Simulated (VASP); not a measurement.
All values below come from LDA (Ceperley-Alder, Perdew-Zunger), VASP's LDA PAW potentials (set 64) (plane waves; VASP).

Input for VASP

**INCAR**
```
SYSTEM=ZnS
PREC=Accurate; ENCUT=400; LREAL=.FALSE.
LASPH=.TRUE.
EDIFF=1E-8; NELM=100; ALGO=Normal
LMAXMIX=4
ISMEAR=0; SIGMA=0.01
IBRION=8; NSW=1
LWAVE=.FALSE.; LCHARG=.FALSE.
LEPSILON=.TRUE.
```

**POSCAR**
```
ZnS
1
    1.8714451269    -3.2414380034     0.0000000000
    1.8714451269     3.2414380034     0.0000000000
    0.0000000000     0.0000000000     6.1318789867
Zn S
2 2
Direct
  0.6666670000   0.3333330000   0.5000851378
  0.3333330000   0.6666670000   0.0000851378
  0.6666670000   0.3333330000   0.8749148622
  0.3333330000   0.6666670000   0.3749148622
```

**KPOINTS**
```
Automatic mesh
0
Gamma
7 7 4
0 0 0
```

POTCAR, in this order: Zn S (LDA.64 set). Program: vasp_std.

The resulting files:

### OUTCAR
```


 HEAD OF MICROSCOPIC STATIC DIELECTRIC TENSOR (INDEPENDENT PARTICLE, excluding Hartree and local field effects)
 ------------------------------------------------------
           6.683672     0.000000     0.000000
           0.000000     6.683671     0.000000
           0.000000     0.000000     6.690698
 ------------------------------------------------------

 MACROSCOPIC STATIC DIELECTRIC TENSOR (including local field effects in DFT)
 ------------------------------------------------------
           6.173351     0.000000     0.000000
           0.000000     6.173351     0.000000
           0.000000     0.000000     6.194254
 ------------------------------------------------------

 PIEZOELECTRIC TENSOR (including local field effects)  for field in x, y, z        (e  Angst)
          XX          YY          ZZ          XY          YZ          ZX
  --------------------------------------------------------------------------------
  x     0.00000    -0.00000    -0.00000     0.00000     0.00000     1.71187
  y    -0.00000     0.00000     0.00000    -0.00000     1.71187     0.00000
  z     1.60939     1.60939    -3.42892     0.00000     0.00000     0.00000

 PIEZOELECTRIC TENSOR (including local field effects)  for field in x, y, z        (C/m^2)
          XX          YY          ZZ          XY          YZ          ZX
  --------------------------------------------------------------------------------
  x     0.00000    -0.00000    -0.00000     0.00000     0.00000     0.36867
  y    -0.00000     0.00000     0.00000    -0.00000     0.36867     0.00000
  z     0.34660     0.34660    -0.73846     0.00000     0.00000     0.00000

 BORN EFFECTIVE CHARGES (including local field effects) (in |e|, cummulative output)
 ---------------------------------------------------------------------------------
 ion    1
    1     1.86738     0.00000     0.00000
    2     0.00000     1.86738    -0.00000
    3     0.00000     0.00000     1.95651
 ion    2
    1     1.86738     0.00000     0.00000
    2     0.00000     1.86738     0.00000
    3     0.00000     0.00000     1.95651
 ion    3
    1    -1.86738     0.00000     0.00000
    2     0.00000    -1.86738    -0.00000
    3     0.00000     0.00000    -1.95651
 ion    4
    1    -1.86738     0.00000     0.00000
    2     0.00000    -1.86738     0.00000
    3    -0.00000     0.00000    -1.95651

   1 f  =   10.463529 THz    65.744289 2PiTHz  349.025744 cm-1    43.273658 meV

   2 f  =    9.018820 THz    56.666919 2PiTHz  300.835463 cm-1    37.298827 meV

   3 f  =    9.018820 THz    56.666918 2PiTHz  300.835459 cm-1    37.298826 meV

   4 f  =    8.855748 THz    55.642304 2PiTHz  295.395946 cm-1    36.624413 meV

   5 f  =    8.855748 THz    55.642303 2PiTHz  295.395943 cm-1    36.624413 meV

   6 f  =    8.644387 THz    54.314285 2PiTHz  288.345712 cm-1    35.750296 meV

   7 f  =    5.904760 THz    37.100703 2PiTHz  196.961602 cm-1    24.420115 meV

   8 f  =    2.129240 THz    13.378407 2PiTHz   71.023787 cm-1     8.805823 meV

   9 f  =    2.129240 THz    13.378407 2PiTHz   71.023786 cm-1     8.805823 meV

  10 f/i=    0.009143 THz     0.057448 2PiTHz    0.304982 cm-1     0.037813 meV

  11 f/i=    0.009143 THz     0.057448 2PiTHz    0.304982 cm-1     0.037813 meV

  12 f/i=    0.022386 THz     0.140654 2PiTHz    0.746710 cm-1     0.092580 meV

 MACROSCOPIC STATIC DIELECTRIC TENSOR IONIC CONTRIBUTION
 ------------------------------------------------------
           2.455277    -0.000000    -0.000000
          -0.000000     2.455277     0.000000
          -0.000000     0.000000     2.836102
 ------------------------------------------------------

 ELASTIC MODULI CONTR FROM IONIC RELAXATION (kBar)
 Direction    XX          YY          ZZ          XY          YZ          ZX
 --------------------------------------------------------------------------------
 XX        -372.0468    148.4363    202.7071      0.0000      0.0000      0.0000
 YY         148.4363   -372.0467    202.7071     -0.0000     -0.0000     -0.0000
 ZZ         202.7071    202.7071   -367.5154     -0.0000      0.0000     -0.0000
 XY           0.0000     -0.0000     -0.0000   -260.2415     -0.0000      0.0000
 YZ          -0.0000      0.0000      0.0000     -0.0000    -93.6663      0.0000
 ZX           0.0000     -0.0000     -0.0000      0.0000      0.0000   -110.8307
 --------------------------------------------------------------------------------

 PIEZOELECTRIC TENSOR IONIC CONTR  for field in x, y, z        (C/m^2)
          XX          YY          ZZ          XY          YZ          ZX
  --------------------------------------------------------------------------------
  x     0.00000    -0.00000    -0.00000     0.00000     0.00000    -0.49085
  y    -0.00000    -0.00000     0.00000    -0.00000    -0.45125     0.00000
  z    -0.52986    -0.52986     0.96066     0.00000    -0.00000     0.00000
```
(Selected blocks of OUTCAR.)

OUTCAR:
```
 val. band max:        2.5195339205   @ k =   0.0000   0.0000   0.0000

 cond. band min:       4.7518602132   @ k =   0.0000   0.0000   0.0000


 Fermi energy:         2.6194679759

 k-point     1 :       0.0000    0.0000    0.0000
  band No.  band energies     occupation
      1     -11.0452      2.00000
      2      -9.9739      2.00000
      3      -4.2317      2.00000
      4      -4.2182      2.00000
      5      -4.2182      2.00000
      6      -4.1303      2.00000
      7      -4.1303      2.00000
      8      -3.7331      2.00000
      9      -3.7331      2.00000
     10      -3.6425      2.00000
     11      -3.6425      2.00000
     12      -3.4905      2.00000
     13      -3.2549      2.00000
     14       1.5277      2.00000
     15       1.5278      2.00000
     16       2.4365      2.00000
     17       2.5195      2.00000
     18       2.5195      2.00000
     19       4.7519      0.00000
     20       5.5100      0.00000
     21       8.6329      0.00000
     22       8.6329      0.00000

 k-point     2 :       0.1429   -0.0000    0.0000
  band No.  band energies     occupation
      1     -10.8927      2.00000
      2      -9.8890      2.00000
      3      -4.2369      2.00000
      4      -4.1991      2.00000
      5      -4.1892      2.00000
      6      -4.1150      2.00000
      7      -4.0875      2.00000
      8      -3.7554      2.00000
      9      -3.7336      2.00000
     10      -3.7292      2.00000
     11      -3.6356      2.00000
     12      -3.4084      2.00000
     13      -3.0509      2.00000
     14       0.4685      2.00000
     15       1.1886      2.00000
     16       1.3974      2.00000
     17       2.2342      2.00000
     18       2.3309      2.00000
     19       5.7170      0.00000
     20       6.3627      0.00000
     21       8.1512      0.00000
     22       9.0287      0.00000

 k-point     3 :       0.2857    0.0000    0.0000
  band No.  band energies     occupation
      1     -10.4966      2.00000
...
```

The dielectric response may not be converged in the k-mesh; for small gaps it tends to come out too large. In wurtzite, symmetry makes the YZ and ZX shear terms equal. The ionic contributions break this (-0.451 against -0.491 C/m^2 in the piezoelectric tensor, -93.7 against -110.8 kBar in the elastic moduli), which is a numerical error and not a property of the crystal.

The compound is ZnS in the wurtzite structure, the high-temperature form. It was relaxed first, which changed the volume by -6 %.
